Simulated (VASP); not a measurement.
# MgBe (P6mm) in VASP: reference runs

How does MgBe come out in PBE? The cell is run as given.

Program: VASP 6.6.1. These are calculated values, not measurements. Logs are shortened: lines on timing, memory, paths and dates and some standing lists are left out, and cuts for length are marked.

**1. Starting point**

Symmetry: P6mm, No. 183, hexagonal system. Conventional cell: a = 2.400 Å, b = 2.400 Å, c = 4.901 Å, α = 90.00°, β = 90.00°, γ = 120.00°. Mg (site symmetry 6mm) is surrounded by 1 Be at 2.22 Å and 6 Mg at 2.40 Å. Be (site symmetry 6mm) has 1 Mg at 2.22 Å and 6 Be at 2.40 Å as nearest neighbours.

The cell was built by a generator and needn't be a form met in nature.

**2. Single point, PBE**

Input file INCAR:

```
ALGO     = Normal         # electronic algorithm
EDIFF    = 1E-7           # SCF threshold, eV
ENCUT    = 520            # plane-wave cutoff, eV
GGA      = PE             # functional
ISIF     = 2              # what is computed and relaxed
ISMEAR   = -1             # smearing method
LASPH    = True           # aspherical terms in the spheres
LCHARG   = False          # write CHGCAR
LREAL    = False          # projectors in reciprocal space
LWAVE    = False          # write WAVECAR
NBANDS   = 9              # bands
NELM     = 60             # most SCF steps
PREC     = Accurate       # precision mode
SIGMA    = 0.05           # smearing width, eV
```

Input file KPOINTS:

```
k-points
0
Gamma
  13 13 6
```

Input file POSCAR:

```
MgBe
1.0
    2.3995486400      0.0000000000      0.0000000000
   -1.1997743200      2.0780700800      0.0000000000
    0.0000000000      0.0000000000      4.9009135800
Mg Be
1 1
Direct
    0.0000000000      0.0000000000      0.0433479700
    0.0000000000      0.0000000000      0.5905093500
```

Potentials or basis: VASP PAW PBE potentials, release 64 (Mg, Be).

Launch:

```bash
> cat potpaw_PBE.64/Mg/POTCAR potpaw_PBE.64/Be/POTCAR > POTCAR
> mpirun -np 1 vasp_std > vasp.out
```

OUTCAR:

```text
EDIFF = 1E-7
   ENCUT = 520
   GGA = PE
   ISIF = 2
   ISMEAR = -1
   LASPH = True
   LREAL = False
   NELM = 60
   PREC = Accurate

 ion  position               nearest neighbor table
   1  0.000  0.000  0.043-   2 2.22   2 2.68
   2  0.000  0.000  0.591-   1 2.22   1 2.68

  LATTYP: Found a hexagonal cell.
 ALAT       =     2.3995486400
 C/A-ratio  =     2.0424314383

  Lattice vectors:

 A1 = (   2.3995486400,   0.0000000000,   0.0000000000)
 A2 = (  -1.1997743200,   2.0780700800,   0.0000000000)
 A3 = (   0.0000000000,   0.0000000000,   4.9009135800)

Analysis of symmetry for initial positions (statically):
=====================================================================
 Subroutine PRICEL returns:
 Original cell was already a primitive cell.

 Routine SETGRP: Setting up the symmetry group for a
 hexagonal supercell.

 Subroutine GETGRP returns: Found 12 space group operations
 (whereof 12 operations were pure point group operations)
 out of a pool of 24 trial point group operations.

The static configuration has the point symmetry C_6v.

Analysis of symmetry for dynamics (positions and initial velocities):
=====================================================================
 Subroutine PRICEL returns:
 Original cell was already a primitive cell.

 Routine SETGRP: Setting up the symmetry group for a
 hexagonal supercell.

 Subroutine GETGRP returns: Found 12 space group operations
 (whereof 12 operations were pure point group operations)
 out of a pool of 24 trial point group operations.

The dynamic configuration has the point symmetry C_6v.

 Subroutine INISYM returns: Found 12 space group operations
 (whereof 12 operations are pure point group operations),
 and found     1 'primitive' translations

----------------------------------------------------------------------------------------

                                     Primitive cell

  volume of cell :      24.4381

  direct lattice vectors                    reciprocal lattice vectors
     2.399548640  0.000000000  0.000000000     0.416745043  0.240607862  0.000000000
    -1.199774320  2.078070080  0.000000000     0.000000000  0.481215725  0.000000000
     0.000000000  0.000000000  4.900913580     0.000000000  0.000000000  0.204043590

  length of vectors
     2.399548640  2.399548640  4.900913580     0.481215725  0.481215725  0.204043590

[... 84 lines left out ...]
   IBRION =     -1    ionic relax: 0-MD 1-quasi-New 2-CG
   NFREE  =      0    steps in history (QN), initial steepest desc. (CG)
   ISIF   =      2    stress and relaxation
   ISYM   =      2    0-nonsym 1-usesym 2-fastsym
   POTIM  = 0.5000    time-step for ionic-motion
   TEBEG  =    0.0;   TEEND  =   0.0 temperature during run
   PSTRESS=    0.0 pullay stress
   NELECT =       4.0000    total number of electrons
   NUPDOWN=      -1.0000    fix difference up-down
   EMIN   =  10.00;   EMAX   =-10.00  energy-range for DOS
   EFERMI =   0.00;   METHOD = LEGACY
   ISMEAR =    -1;   SIGMA  =   0.05  broadening in eV -4-tet -1-fermi 0-gaus
   EFERMI_NEDOS =   21; number of points for ismear=-14 and -15
   IALGO  =     38    algorithm
   IMIX   =      4    mixing-type and parameters
     AMIX     =   0.40;   BMIX     =  1.00
     AMIX_MAG =   1.60;   BMIX_MAG =  1.00
  volume/ion in A,a.u.               =      12.22        82.46
  Fermi-wavevector in a.u.,A,eV,Ry     =   0.895514  1.692277 10.911138  0.801946
  Thomas-Fermi vector in A             =   2.017856
   LORBIT       =      0    0 simple, 1 ext, 2 COOP (PROOUT), +10 PAW based schemes
   GGA     = PE    functional components
   LHFCALC =     F    Hartree Fock is set to
   AEXX    =    0.0000 exact exchange contribution
   IVDW    =     0    specifies the selected vdW correction
   LEPSILON=     F    determine dielectric tensor
   LRPA    =     F    only Hartree local field effects (RPA)
 non-spin polarized calculation
  energy-cutoff  :      520.00
  volume of cell :       24.44
 maximum number of plane-waves:       682
 NGX is ok and might be reduce to    18
   NGX =  9   NGY =  9   NGZ = 19

 number of electron       4.0000000 magnetization

 Free energy of the ion-electron system (eV)
  ---------------------------------------------------
  ext. energy  EPLUGINS =         0.00000000
  ---------------------------------------------------
  free energy    TOTEN  =        -2.40422113 eV

  energy without entropy =       -2.39969486  energy(sigma->0) =       -2.40195800

 E-fermi :   5.5180     XC(G=0):  -9.9522

 val. band max:        5.4440470304   @ k =   0.3846   0.2308   0.0000
 cond. band min:       5.5267180661   @ k =   0.1538   0.1538   0.1667
 fundamental gap:      0.0826710356
 Fermi energy:         5.5179948500

 k-point     1 :       0.0000    0.0000    0.0000
  band No.  band energies     occupation
      1      -4.1806      2.00000
      2       1.0703      2.00000
      3       2.0149      2.00000
      4      16.1112      0.00000
      5      18.7325      0.00000
      6      20.6416      0.00000
      7      20.6416      0.00000
      8      24.7418      0.00000
      9      24.7418      0.00000
[... 265 lines left out ...]
 k-point    24 :       0.1538   -0.0000    0.1667
  band No.  band energies     occupation
      1      -3.2953      2.00000
      2       0.5693      2.00000
      3       4.1946      2.00000
      4      14.2461      0.00000
      5      17.1067      0.00000
      6      19.0233      0.00000
      7      19.7951      0.00000
      8      22.0256      0.00000
      9      24.6998      0.00000

 [... further k-points ...]

------------------------ aborting loop because EDIFF is reached ----------------------------------------

  FORCE on cell =-STRESS in cart. coord.  units (eV):
  Direction    XX          YY          ZZ          XY          YZ          ZX
  --------------------------------------------------------------------------------------
  -------------------------------------------------------------------------------------
  Total        5.9660101      5.9660101      3.4969423      0.0000000      0.0000000      0.0000000
  in kB      391.1359850    391.1359851    229.2620932      0.0000000      0.0000000      0.0000000
  external PRESSURE =     337.1780211 kB  Pullay stress =       0.0000000 kB

 VOLUME and BASIS-vectors are now :
 -----------------------------------------------------------------------------
  energy-cutoff  :      520.00
  volume of cell :       24.44
      direct lattice vectors                 reciprocal lattice vectors
     2.399548640  0.000000000  0.000000000     0.416745043  0.240607862  0.000000000
    -1.199774320  2.078070080  0.000000000     0.000000000  0.481215725  0.000000000
     0.000000000  0.000000000  4.900913580     0.000000000  0.000000000  0.204043590

 POSITION                                       TOTAL-FORCE (eV/Angst)
 -----------------------------------------------------------------------------------
      0.00000      0.00000      0.21244         0.000000     -0.000000      1.734571
      0.00000      0.00000      2.89404        -0.000000      0.000000     -1.734571
 -----------------------------------------------------------------------------------
    total drift:                               -0.000000     -0.000000      0.000008

  FREE ENERGIE OF THE ION-ELECTRON SYSTEM (eV)
  ---------------------------------------------------
  free  energy   TOTEN  =        -2.4042211285 eV

  energy  without entropy=       -2.3996948650  energy(sigma->0) =       -2.40195800
```

stdout:

```text
POSCAR found type information on POSCAR MgBe
 POSCAR found :  2 types and       2 ions
 scaLAPACK will be used
 LDA part: xc-table for (Slater+PW92), standard interpolation
 POSCAR, INCAR and KPOINTS ok, starting setup
 FFT: planning ... GRIDC
 FFT: planning ... GRID_SOFT
 FFT: planning ... GRID
 WAVECAR not read
 entering main loop
```

It took 14 s on 1 thread of Intel Xeon Platinum 8259CL at 2.50GHz (Skylake/Cascade Lake), shared host; peak memory 0.14 GiB.

What came out:

| Quantity | Value |
| --- | --- |
| Free energy | -2.4042 eV |
| Pressure | 33.7 GPa |
| Largest force | 1.735 eV/Å |
| Band gap on the k mesh | none (metal or under the smearing width) |

Forces on the atoms (eV/Å):
```
Mg   0.000  0.000  1.735
Be   0.000  0.000 -1.735
```

Caveat: the pressure on the cell as given is tens of GPa; forces of over 1 eV/Å show positions far from the minimum, so gaps and moduli don't describe the material at rest.
